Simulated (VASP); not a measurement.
Given:

```xyz
2
Lattice="0.0000 2.9601 2.9601 2.9601 0.0000 2.9601 2.9601 2.9601 0.0000" Properties=species:S:1:pos:R:3 pbc="T T T"
Na     0.0000     0.0000     0.0000
Br     2.9601     2.9601     2.9601
```

The numbers are results of PBEsol GGA, VASP's PBE PAW potentials (set 64) (plane waves; VASP), not measurements. Settings: 480 eV cut-off, 8×8×8 Γ-centred mesh, Gaussian smearing of 0.050 eV, potentials Na_pv Br.

Each row applies one change to this cell, which was relaxed at other settings and keeps the small stress of the first row; at a fixed cut-off the stress holds a Pulay part, so it need not integrate to ΔE exactly. Stress is in GPa, positive when the cell is compressed; gaps are those on the k-mesh, and 0.00 means metallic.

```csv
change,ΔE (meV/atom),σxx,σyy,σzz,"largest shear component, with its sign (GPa)",largest force (eV/Å),gap (eV)
none,0.0,0.08,0.08,0.08,0.00,0.000,4.07
shear strain γ_xy = -1.0 %,0.1,0.08,0.08,0.08,0.09,0.000,4.05
atom 1 (Na) moved by 0.100 Å along x,3.2,0.38,0.06,0.06,0.00,0.132,4.08
biaxial strain of -2.0 % in the xy plane,(withheld),(withheld),(withheld),(withheld),(withheld),(withheld),(withheld)
isotropic strain of +0.5 %,0.1,-0.24,-0.24,-0.24,0.00,0.000,4.03
shear strain γ_xy = +1.0 %,0.1,0.08,0.08,0.08,-0.09,0.000,4.05
uniaxial strain of +0.5 % along y,0.0,0.03,-0.15,0.03,0.00,0.000,4.06
atom 1 (Na) moved by -0.100 Å along z,3.2,0.06,0.06,0.38,0.00,0.132,4.08
uniaxial strain of -4.0 % along z,(withheld),(withheld),(withheld),(withheld),(withheld),(withheld),(withheld)
```

Problem. Complete the blanks.

Solution. 
- biaxial strain of -2.0 % in the xy plane, ΔE (meV/atom): 4.8
- biaxial strain of -2.0 % in the xy plane, σxx: 1.39
- biaxial strain of -2.0 % in the xy plane, σyy: 1.39
- biaxial strain of -2.0 % in the xy plane, σzz: 0.48
- biaxial strain of -2.0 % in the xy plane, largest shear component, with its sign (GPa): 0.00
- biaxial strain of -2.0 % in the xy plane, largest force (eV/Å): 0.000
- biaxial strain of -2.0 % in the xy plane, gap (eV): 4.18
- uniaxial strain of -4.0 % along z, ΔE (meV/atom): 8.1
- uniaxial strain of -4.0 % along z, σxx: 0.50
- uniaxial strain of -4.0 % along z, σyy: 0.50
- uniaxial strain of -4.0 % along z, σzz: 2.53
- uniaxial strain of -4.0 % along z, largest shear component, with its sign (GPa): 0.00
- uniaxial strain of -4.0 % along z, largest force (eV/Å): 0.000
- uniaxial strain of -4.0 % along z, gap (eV): 4.18

Failed runs are left out, and for metals the shear rows, which the mesh's noise covers.

The compound is NaBr in the rock salt structure.
